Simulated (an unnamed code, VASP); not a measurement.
# Al in two plane-wave programs, part 2 of 2

One calculation is typed for both programs; each brings its own data sets. How far apart do they land? The cell is taken from a series of runs on this material, whose earlier steps may have relaxed, scaled, displaced or heated it; both programs get it as it stands.

VASP 6.6.1 and the unnamed code.

So far. Step 5 (VASP: single point, PBEsol, pair 2): The run ends at a pressure of -0.13 GPa, with forces up to 0.13 eV/Å.

## 6. The unnamed code: single point, PBEsol, pair 2

Level of this step: the unnamed code beside VASP: Kohn-Sham DFT, plane waves, PBEsol (unnamed code).

The same cell, functional, mesh and smearing now go to the unnamed code, which takes its cutoff from its data sets.

The cell is taken from a series of runs on this material, whose earlier steps may have relaxed, scaled, displaced or heated it; both programs get it as it stands.

The input, input.yaml:

```yaml
crystal:
  lattice:
    - [1.9228979708, 1.9228979708, 0.0]
    - [-3.7081466103, 3.7081466103, 0.0]
    - [0.0, 0.0, 31.8800272]
  atoms:
    - { symbol: Al, position: [0.8223545735, 0.4741355354, 0.1962340462] }
    - { symbol: Al, position: [0.1776454265, -0.0258644646, 0.1962340462] }
    - { symbol: Al, position: [0.3823264815, 0.25, 0.2672519677] }
    - { symbol: Al, position: [0.6176735185, 0.75, 0.2672519677] }
    - { symbol: Al, position: [0.1776454265, 0.5258644646, 0.3382698892] }
    - { symbol: Al, position: [0.8223545735, 0.0258644646, 0.3382698892] }
  periodic: [true, true, false]
kpoints:
  mp_grid: { grid: [14, 8, 1] }
hamiltonian:
  xc: pbesol
  pseudopotentials: { kind: paw, paw: { folder: soft_1 }, xc_functional: pbe }
scf:
  occupations: { method: methfessel_paxton, width: 0.2 }
output:
  forces: true
  stress: true
  eigenvalues: true
```

Run with:

```sh
$ dft run input.yaml --threads 4 --pin off --max-ram 16384MiB --backend cpu --events-out ev --progress --plain --runs-dir out
```

Numbers of over 12 decimals in the logs are rounded to 6 here.

Output:

```text
[...]
Crystal: 6 atoms, lattice volume = 454.634 Å³
Basis set: ecut = 420 eV, 8931 PW (Γ), exchange–correlation on 40×72×432 points (8 copies of the dense FFT grid, shifted against one another)
Bands: 15, of which v1, the nominal top of the filled ones, is band 9 counted from 1 (8 counted from 0)
Symmetry: 4 space group operations
[...]
k-points: 40 of 112
[...]
k-point 1: bands = [... 5 lower, -8.0380, -6.9133, -6.3009, -6.0610, -3.5608, -3.3033, -3.1286, -0.8307 (-0.8317°), ... 2 higher]
  k-point 2: bands = [... 5 lower, -7.1944, -6.6771, -6.4448, -4.8120, -4.1468, -3.0711, -2.0901, -0.5892 (-0.5902°), ... 2 higher]
  k-point 39: bands = [... 5 lower, -6.9684, -6.5865, -6.5865, -4.0817, -4.0817, -3.7738, -3.7738, -1.1306, ... 2 higher]
  ° read free of the cell's end (the report's vacuum.weakly_bound_levels)
[key lines of the parts left out:]
SCF converged after 7 iterations
Free energy (F): -3145.353234 eV
Fermi energy:    -4.084623 eV
P = ½ c Tr σ = -0.7719 N/m
```

Elapsed: 4.9 s, on 4 threads of Arm Neoverse V2, shared host; peak memory 0.79 GiB.

## 7. Differences

Forces (eV/Å; atoms numbered as in POSCAR):

| atom | unnamed code x, y, z | VASP x, y, z |
| --- | --- | --- |
| Al1 | 0.000, -0.124, -0.014 | 0.000, -0.124, -0.019 |
| Al2 | 0.124, 0.000, -0.014 | 0.124, 0.000, -0.019 |
| Al3 | -0.090, -0.090, 0.000 | -0.091, -0.091, 0.000 |
| Al4 | 0.090, 0.090, 0.000 | 0.091, 0.091, 0.000 |
| Al5 | 0.000, 0.124, 0.014 | 0.000, 0.124, 0.019 |
| Al6 | -0.124, 0.000, 0.014 | -0.124, 0.000, 0.019 |

The forces differ by 2.1 meV/Å r.m.s., which is 2.9 % of the r.m.s. force of 0.073 eV/Å (both taken over all components). Where the cell holds vacuum, a pressure given here is an average over it and none of the material.

## 8. The unnamed code: single point, PBEsol, pair 3

A single point takes one fixed geometry, so differences don't come from the geometry; what else differs is listed under the comparison.

The cell is taken from a series of runs on this material, whose earlier steps may have relaxed, scaled, displaced or heated it; both programs get it as it stands.

input.yaml, the sections that differ from step 6:

```yaml
crystal:
  lattice:
    - [1.9228979708, 1.9228979708, 0.0]
    - [-3.7081466103, 3.7081466103, 0.0]
    - [0.0, 0.0, 31.8800272]
  atoms:
    - { symbol: Al, position: [0.8223545735, 0.4636280966, 0.1962340462] }
    - { symbol: Al, position: [0.1776454265, -0.0363719034, 0.1962340462] }
    - { symbol: Al, position: [0.3345216146, 0.25, 0.2672519677] }
    - { symbol: Al, position: [0.6654783854, 0.75, 0.2672519677] }
    - { symbol: Al, position: [0.1776454265, 0.5363719034, 0.3382698892] }
    - { symbol: Al, position: [0.8223545735, 0.0363719034, 0.3382698892] }
  periodic: [true, true, false]
# kpoints, hamiltonian, scf, output: as in step 6
```

Output:

```text
[...]
Crystal: 6 atoms, lattice volume = 454.634 Å³
Basis set: ecut = 420 eV, 8931 PW (Γ), exchange–correlation on 40×72×432 points (8 copies of the dense FFT grid, shifted against one another)
Bands: 15, of which v1, the nominal top of the filled ones, is band 9 counted from 1 (8 counted from 0)
Symmetry: 4 space group operations
[...]
k-points: 40 of 112
[...]
k-point 1: bands = [... 5 lower, -8.0225, -6.9086, -6.2952, -6.0494, -3.5718, -3.2998, -3.0922, -0.8276 (-0.8286°), ... 2 higher]
  k-point 2: bands = [... 5 lower, -7.1775, -6.6725, -6.4431, -4.8048, -4.1361, -3.0675, -2.0690, -0.5873 (-0.5883°), ... 2 higher]
  k-point 39: bands = [... 5 lower, -6.9810, -6.5477, -6.5477, -4.0811, -4.0811, -3.7267, -3.7267, -1.2068, ... 2 higher]
  ° read free of the cell's end (the report's vacuum.weakly_bound_levels)
[key lines of the parts left out:]
SCF converged after 7 iterations
Free energy (F): -3145.399327 eV
Fermi energy:    -4.085332 eV
P = ½ c Tr σ = -1.2381 N/m
```

It took 4.9 s on 4 threads of Arm Neoverse V2, shared host; peak memory 0.79 GiB.

## 9. VASP: single point, PBEsol, pair 3

The same cell, functional, mesh and smearing now go to VASP, with its own data sets.

The input, INCAR:

```
SYSTEM = Al
PREC = Accurate
ENCUT = 400
EDIFF = 1E-06
NELM = 120
ISMEAR = 1
SIGMA = 0.2
LREAL = .FALSE.
ALGO = Normal
GGA = PS
NBANDS = 15
LORBIT = 11
LWAVE = .FALSE.
LCHARG = .FALSE.
ISIF = 2
LDIPOL = .TRUE.
IDIPOL = 3
DIPOL = 0.5 0.5 0.267
LVHAR = .TRUE.
LASPH = .TRUE.
GGA_COMPAT = .FALSE.
NELMDL = -8
KPAR = 2
```

The input, POSCAR:

```
Al
1.0
    1.9228979708      1.9228979708      0.0000000000
   -3.7081466103      3.7081466103      0.0000000000
    0.0000000000      0.0000000000     31.8800272000
Al
6
Direct
    0.8223545735      0.4636280966      0.1962340462
    0.1776454265      0.9636280966      0.1962340462
    0.3345216146      0.2500000000      0.2672519677
    0.6654783854      0.7500000000      0.2672519677
    0.1776454265      0.5363719034      0.3382698892
    0.8223545735      0.0363719034      0.3382698892
```

The input, KPOINTS:

```
Automatic mesh
0
Gamma
14 8 1
0 0 0
```

The projector-augmented-wave data sets are Al (PBE family, release 64).

Run with:

```sh
$ mpirun -np 2 vasp_std
```

Output:

```text
[... set-up lines as in an earlier step ...]
 entering main loop
       N       E                     dE             d eps       ncg     rms          rms(c)
DAV:   1     0.638428273524E+02    0.63843E+02   -0.45421E+03  1200   0.640E+02
DAV:   2    -0.206467682492E+02   -0.84490E+02   -0.79105E+02  1728   0.128E+02
DAV:   3    -0.237110006533E+02   -0.30642E+01   -0.30333E+01  1460   0.285E+01
DAV:   4    -0.238382003270E+02   -0.12720E+00   -0.12705E+00  2091   0.706E+00
[...]
DAV:  23    -0.226571921991E+02   -0.42291E-05   -0.71269E-08  1069   0.155E-03    0.304E-04
DAV:  24    -0.226571952528E+02   -0.30537E-05   -0.39999E-08   908   0.921E-04    0.145E-04
DAV:  25    -0.226571959528E+02   -0.70001E-06   -0.69988E-09   929   0.567E-04
   1 F= -.22657196E+02 E0= -.22656515E+02  d E =-.204310E-02
```

OUTCAR, selected parts (step 9):

```text
  Total       -1.0582581     -1.0582581      0.2651910      1.2610063      0.6043014     -0.6043014
  in kB       -3.7294119     -3.7294119      0.9345609      4.4439179      2.1296213     -2.1296212
  external PRESSURE =      -2.1747543 kB  Pullay stress =       0.0000000 kB

 POSITION                                       TOTAL-FORCE (eV/Angst)
 -----------------------------------------------------------------------------------
     -0.13790      3.30050      6.25595        -0.049678     -0.182967     -0.031081
     -3.23168      3.91487      6.25595         0.182967      0.049678     -0.031081
     -0.28379      1.57029      8.52000        -0.039448     -0.039448      0.000000
     -1.50146      4.06076      8.52000         0.039448      0.039448      0.000000
     -1.64735      2.33054     10.78405         0.049678      0.182967      0.031081
      1.44643      1.71618     10.78405        -0.182967     -0.049678      0.031081
 -----------------------------------------------------------------------------------
    total drift:                               -0.000000      0.000000      0.000071

  FREE ENERGIE OF THE ION-ELECTRON SYSTEM (eV)
  ---------------------------------------------------
  free  energy   TOTEN  =       -22.6571959528 eV

  energy  without entropy=      -22.6551528518  energy(sigma->0) =      -22.65651492

[... 2 parts as in an earlier step ...]

[... 1 further part left out ...]
[key lines of the parts left out:]
E-fermi :  -1.4482
```

The run ends at a pressure of -0.22 GPa, with forces up to 0.19 eV/Å.

## 10. Differences

Forces (eV/Å; atoms numbered as in POSCAR):

| atom | unnamed code x, y, z | VASP x, y, z |
| --- | --- | --- |
| Al1 | -0.049, -0.182, -0.027 | -0.050, -0.183, -0.031 |
| Al2 | 0.182, 0.049, -0.027 | 0.183, 0.050, -0.031 |
| Al3 | -0.039, -0.039, 0.000 | -0.039, -0.039, 0.000 |
| Al4 | 0.039, 0.039, 0.000 | 0.039, 0.039, 0.000 |
| Al5 | 0.049, 0.182, 0.027 | 0.050, 0.183, 0.031 |
| Al6 | -0.182, -0.049, 0.027 | -0.183, -0.050, 0.031 |

The forces differ by 2.1 meV/Å r.m.s., which is 2.3 % of the r.m.s. force of 0.092 eV/Å (both taken over all components). Where the cell holds vacuum, a pressure given here is an average over it and none of the material.

## 11. Outcome

```yaml
r_m_s_force_difference_single_point_pbesol_pair_1: 2.1 meV/Å
r_m_s_force_difference_single_point_pbesol_pair_2: 2.1 meV/Å
r_m_s_force_difference_single_point_pbesol_pair_3: 2.1 meV/Å
```

The r.m.s. force difference is 2.1 meV/Å (single point, PBEsol, pair 3), within the 12 meV/Å picked in this series as the mark of a large difference. 5 further pairs of this series are not shown here. Such differences can come from data sets, numerical settings and the points named under the comparisons, not from the functional's error against experiment.

[Lines on the potential files, build, host, timing and source positions are cut from VASP's logs without a mark.]

[Logs are printed without paths, hosts, clocks, repeated set-up lines and the standing remarks that a program may print on its own settings, such as how far it seeks lower states.]

[Hosts, paths, dates, database ids (printed as entryN), source tags and the programs' standing remarks are cut or masked in the printed files.]

[VASP runs that did not converge can be left out without a line of their own.]
